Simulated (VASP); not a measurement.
A convergence study with VASP on ZnF2 (rutile): a few settings are varied, all else stays as given below, so the limit is that of these other settings. The cell's lengths are 1 % over those of the tabulated start and one atom is moved, so it is off equilibrium.

```
CELL_PARAMETERS angstrom
      4.74700     0.00000     0.00000
      0.00000     4.74700     0.00000
      0.00000     0.00000     3.16130
ATOMIC_POSITIONS crystal
  Zn 0.00000 0.00000 0.00000
  Zn 0.50000 0.50000 0.50000
  F  0.30300 0.30300 0.00000
  F  0.80300 0.19700 0.50000
  F  0.19700 0.80300 0.50000
  F  0.70977 0.69700 0.00000
```

Computed with PBE GGA, VASP's PBE PAW potentials (set 64) (plane waves; VASP). The last row used: 900 eV cut-off, 4×4×6 Γ-centred mesh, Gaussian smearing of 0.050 eV, potentials Zn F_h.

Gaps are read on the run's mesh, which can miss a band edge. Energies of different potentials or hybrids have different zeros.

```json
[
 {"setting": "ENCUT = 300, POTCAR Zn F", "E (eV/atom)": "-3.9712", "pressure (GPa)": "-69.01", "largest force (eV/Å)": "0.590", "gap on the mesh (eV)": "3.371", "plane waves": "876"},
 {"setting": "ENCUT = 400, POTCAR Zn F", "E (eV/atom)": "-3.8795", "pressure (GPa)": "-7.27", "largest force (eV/Å)": "0.490", "gap on the mesh (eV)": "3.406", "plane waves": "1316"},
 {"setting": "ENCUT = 520, POTCAR Zn F", "E (eV/atom)": "-3.8678", "pressure (GPa)": "3.17", "largest force (eV/Å)": "0.499", "gap on the mesh (eV)": "3.397", "plane waves": "1944"},
 {"setting": "ENCUT = 700, POTCAR Zn F", "E (eV/atom)": "-3.8708", "pressure (GPa)": "2.98", "largest force (eV/Å)": "0.500", "gap on the mesh (eV)": "3.401", "plane waves": "3040"},
 {"setting": "ENCUT = 900, POTCAR Zn F", "E (eV/atom)": "-3.8714", "pressure (GPa)": "3.45", "largest force (eV/Å)": "0.500", "gap on the mesh (eV)": "3.402", "plane waves": "4408"},
 {"setting": "ENCUT = 300, POTCAR Zn_GW F", "E (eV/atom)": "-3.9740", "pressure (GPa)": "-75.21", "largest force (eV/Å)": "0.542", "gap on the mesh (eV)": "3.492", "plane waves": "876"},
 {"setting": "ENCUT = 400, POTCAR Zn_GW F", "E (eV/atom)": "-3.8921", "pressure (GPa)": "-7.83", "largest force (eV/Å)": "0.473", "gap on the mesh (eV)": "3.469", "plane waves": "1316"},
 {"setting": "ENCUT = 520, POTCAR Zn_GW F", "E (eV/atom)": "-3.8800", "pressure (GPa)": "2.34", "largest force (eV/Å)": "0.487", "gap on the mesh (eV)": "3.454", "plane waves": "1944"},
 {"setting": "ENCUT = 700, POTCAR Zn_GW F", "E (eV/atom)": "-3.8832", "pressure (GPa)": "2.23", "largest force (eV/Å)": "0.489", "gap on the mesh (eV)": "3.456", "plane waves": "3040"},
 {"setting": "ENCUT = 900, POTCAR Zn_GW F", "E (eV/atom)": "-3.8837", "pressure (GPa)": "2.73", "largest force (eV/Å)": "0.489", "gap on the mesh (eV)": "3.456", "plane waves": "4408"},
 {"setting": "ENCUT = 300, POTCAR Zn_sv_GW F", "E (eV/atom)": "-2.9597", "pressure (GPa)": "-284.72", "largest force (eV/Å)": "0.672", "gap on the mesh (eV)": "3.622", "plane waves": "876"},
 {"setting": "ENCUT = 400, POTCAR Zn_sv_GW F", "E (eV/atom)": "-3.8854", "pressure (GPa)": "-10.90", "largest force (eV/Å)": "0.449", "gap on the mesh (eV)": "3.485", "plane waves": "1316"},
 {"setting": "ENCUT = 520, POTCAR Zn_sv_GW F", "E (eV/atom)": "-3.8857", "pressure (GPa)": "1.26", "largest force (eV/Å)": "0.482", "gap on the mesh (eV)": "3.479", "plane waves": "1944"},
 {"setting": "ENCUT = 700, POTCAR Zn_sv_GW F", "E (eV/atom)": "-3.8952", "pressure (GPa)": "2.09", "largest force (eV/Å)": "0.487", "gap on the mesh (eV)": "3.486", "plane waves": "3040"},
 {"setting": "ENCUT = 300, POTCAR Zn F_s", "E (eV/atom)": "-3.8629", "pressure (GPa)": "0.40", "largest force (eV/Å)": "0.510", "gap on the mesh (eV)": "3.385", "plane waves": "876"},
 {"setting": "ENCUT = 400, POTCAR Zn F_s", "E (eV/atom)": "-3.8615", "pressure (GPa)": "3.10", "largest force (eV/Å)": "0.501", "gap on the mesh (eV)": "3.392", "plane waves": "1316"},
 {"setting": "ENCUT = 520, POTCAR Zn F_s", "E (eV/atom)": "(withheld)", "pressure (GPa)": "(withheld)", "largest force (eV/Å)": "(withheld)", "gap on the mesh (eV)": "3.398", "plane waves": "1944"},
 {"setting": "ENCUT = 700, POTCAR Zn F_s", "E (eV/atom)": "-3.8658", "pressure (GPa)": "3.66", "largest force (eV/Å)": "0.500", "gap on the mesh (eV)": "3.399", "plane waves": "3040"},
 {"setting": "ENCUT = 900, POTCAR Zn F_s", "E (eV/atom)": "-3.8660", "pressure (GPa)": "3.68", "largest force (eV/Å)": "0.500", "gap on the mesh (eV)": "3.400", "plane waves": "4408"},
 {"setting": "ENCUT = 300, POTCAR Zn F_h", "E (eV/atom)": "-1.0458", "pressure (GPa)": "-450.77", "largest force (eV/Å)": "1.030", "gap on the mesh (eV)": "1.270", "plane waves": "876"},
 {"setting": "ENCUT = 400, POTCAR Zn F_h", "E (eV/atom)": "-2.5238", "pressure (GPa)": "-281.62", "largest force (eV/Å)": "0.527", "gap on the mesh (eV)": "2.642", "plane waves": "1316"},
 {"setting": "ENCUT = 520, POTCAR Zn F_h", "E (eV/atom)": "-3.5832", "pressure (GPa)": "-115.51", "largest force (eV/Å)": "0.599", "gap on the mesh (eV)": "3.248", "plane waves": "1944"},
 {"setting": "ENCUT = 700, POTCAR Zn F_h", "E (eV/atom)": "(withheld)", "pressure (GPa)": "(withheld)", "largest force (eV/Å)": "(withheld)", "gap on the mesh (eV)": "(withheld)", "plane waves": "3040"},
 {"setting": "ENCUT = 900, POTCAR Zn F_h", "E (eV/atom)": "-3.8731", "pressure (GPa)": "2.49", "largest force (eV/Å)": "0.499", "gap on the mesh (eV)": "3.398", "plane waves": "4408"}
]
```

Q: Complete the blanks.

A: 
- ENCUT = 520, POTCAR Zn F_s, E (eV/atom): -3.8653
- ENCUT = 520, POTCAR Zn F_s, pressure (GPa): 3.35
- ENCUT = 520, POTCAR Zn F_s, largest force (eV/Å): 0.502
- ENCUT = 700, POTCAR Zn F_h, E (eV/atom): -3.8549
- ENCUT = 700, POTCAR Zn F_h, pressure (GPa): -16.96
- ENCUT = 700, POTCAR Zn F_h, largest force (eV/Å): 0.516
- ENCUT = 700, POTCAR Zn F_h, gap on the mesh (eV): 3.379

Left out are rungs that failed or repeat a setting and relaxations that didn't move; long series are thinned to 24 rows.

The compound is ZnF2 in the rutile structure. The cell was not relaxed at this level, it is distorted from the ideal structure.
